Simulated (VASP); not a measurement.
Calculation: PBEsol GGA, VASP's PBE PAW potentials (set 64) (plane waves; VASP 6.6.1).

The input files of a VASP run:

**KPOINTS**
```
Automatic mesh
0
gamma
 11 11 11
0 0 0
```

### INCAR
```
! general
SYSTEM  = AgF
PREC    = Accurate
ENCUT   = 520
LREAL   = .FALSE.
LASPH   = .TRUE.

! electronic loop
EDIFF   = 1E-6
NELM    = 100
ALGO    = Normal
LMAXMIX = 4

! smearing
ISMEAR  = 1
SIGMA   = 0.1

! functional
GGA     = PS

! ions
IBRION  = 2
NSW     = 60
ISIF    = 3
EDIFFG  = -0.01

! output
LWAVE   = .FALSE.
LCHARG  = .FALSE.
```

**POSCAR**
```
AgF
1.0
  2.9519765012   0.0000000000   0.0000000000
  0.0000000000   2.9519765012   0.0000000000
  0.0000000000   0.0000000000   2.9519765012
Ag F
1 1
direct
  0.0000000000   0.0000000000   0.0000000000
  0.5000000000   0.5000000000   0.5000000000
```

POTCAR, in this order: Ag F (PBE.64 set). Program: vasp_std.

What VASP printed:

OSZICAR:
```
       N       E                     dE             d eps       ncg     rms          rms(c)
DAV:   1     0.982737211330E+02    0.98274E+02   -0.10134E+04  1512   0.136E+03
DAV:   2    -0.507765365136E+01   -0.10335E+03   -0.96221E+02  1604   0.293E+02
DAV:   3    -0.776987739382E+01   -0.26922E+01   -0.26822E+01  1661   0.517E+01
DAV:   4    -0.777857359138E+01   -0.86962E-02   -0.86959E-02  1651   0.313E+00
DAV:   5    -0.777862157264E+01   -0.47981E-04   -0.47981E-04  1726   0.236E-01    0.594E+00
DAV:   6    -0.706653934263E+01    0.71208E+00   -0.28024E+00  1531   0.241E+01    0.521E+00
DAV:   7    -0.699996949686E+01    0.66570E-01   -0.22800E-01  1501   0.821E+00    0.290E+00
DAV:   8    -0.698813276245E+01    0.11837E-01   -0.95579E-02  1541   0.360E+00    0.723E-01
DAV:   9    -0.698475193104E+01    0.33808E-02   -0.10320E-02  1541   0.164E+00    0.668E-02
DAV:  10    -0.698481781233E+01   -0.65881E-04   -0.51716E-04  1526   0.287E-01    0.380E-02
DAV:  11    -0.698482339564E+01   -0.55833E-05   -0.23458E-05  1701   0.632E-02    0.923E-03
DAV:  12    -0.698482251688E+01    0.87876E-06   -0.39538E-06  1481   0.227E-02
   1 F= -.69848225E+01 E0= -.69850984E+01  d E =-.698482E+01
```

OUTCAR:
```
------------------------ aborting loop because EDIFF is reached ----------------------------------------
  FORCE on cell =-STRESS in cart. coord.  units (eV):
  Direction    XX          YY          ZZ          XY          YZ          ZX
  --------------------------------------------------------------------------------------
  Total        0.0162702      0.0162702      0.0162702     -0.0000000      0.0000000     -0.0000000
  in kB        1.0133615      1.0133615      1.0133615     -0.0000000      0.0000000     -0.0000000
  external PRESSURE =       1.0133615 kB  Pullay stress =       0.0000000 kB
  volume of cell :       25.72
      direct lattice vectors                 reciprocal lattice vectors
     2.951976501  0.000000000  0.000000000     0.338756084  0.000000000  0.000000000
     0.000000000  2.951976501  0.000000000     0.000000000  0.338756084  0.000000000
     0.000000000  0.000000000  2.951976501     0.000000000  0.000000000  0.338756084
 POSITION                                       TOTAL-FORCE (eV/Angst)
 -----------------------------------------------------------------------------------
      0.00000      0.00000      0.00000         0.000000      0.000000      0.000000
      1.47599      1.47599      1.47599         0.000000      0.000000      0.000000
 -----------------------------------------------------------------------------------
    total drift:                                0.000000      0.000000     -0.000000
  FREE ENERGIE OF THE ION-ELECTRON SYSTEM (eV)
  ---------------------------------------------------
  free  energy   TOTEN  =        -6.9848225169 eV

  energy  without entropy=       -6.9856502370  energy(sigma->0) =       -6.98509842

 reached required accuracy - stopping structural energy minimisation
```
(Selected blocks of OUTCAR.)

**OUTCAR**
```
 val. band max:        4.1445788308   @ k =   0.4545   0.4545   0.4545

 cond. band min:       4.3279476222   @ k =   0.0909   0.0909   0.0000


 Fermi energy:         4.1556503721

 k-point     1 :       0.0000    0.0000    0.0000
  band No.  band energies     occupation
      1     -17.6634      2.00000
      2       1.1862      2.00000
      3       1.1862      2.00000
      4       1.3997      2.00000
      5       1.3997      2.00000
      6       1.3997      2.00000
      7       3.3429      2.00000
      8       3.3429      2.00000
      9       3.3429      2.00000
     10       3.4067      2.00000
     11      20.9722      0.00000
     12      20.9722      0.00000
     13      21.1919      0.00000

 k-point     2 :       0.0909    0.0000    0.0000
  band No.  band energies     occupation
      1     -17.6430      2.00000
      2       0.7385      2.00000
      3       1.2051      2.00000
      4       1.3297      2.00000
      5       1.3297      2.00000
      6       1.5888      2.00000
      7       3.3488      2.00000
      8       3.4013      2.00000
      9       3.4013      2.00000
     10       3.8574      2.00021
     11      19.1147      0.00000
     12      20.9042      0.00000
     13      21.2221      0.00000

 k-point     3 :       0.1818    0.0000    0.0000
  band No.  band energies     occupation
      1     -17.5891      2.00000
      2      -0.0216      2.00000
      3       1.1577      2.00000
      4       1.1577      2.00000
      5       1.2562      2.00000
      6       1.9971      2.00000
      7       3.3646      2.00000
      8       3.5432      2.00000
      9       3.5432      2.00000
     10       4.7818     -0.00000
     11      16.9899      0.00000
     12      20.7134      0.00000
     13      21.2737      0.00000

 k-point     4 :       0.2727    0.0000    0.0000
  band No.  band energies     occupation
      1     -17.5173      2.00000
      2      -0.7346      2.00000
      3       0.9577      2.00000
...
```

The structure was generated: AgF was put into the CsCl type type (Pm-3m), which need not be its known phase. It was relaxed first, which changed the volume by +42 %. The start is the result of an earlier pass.
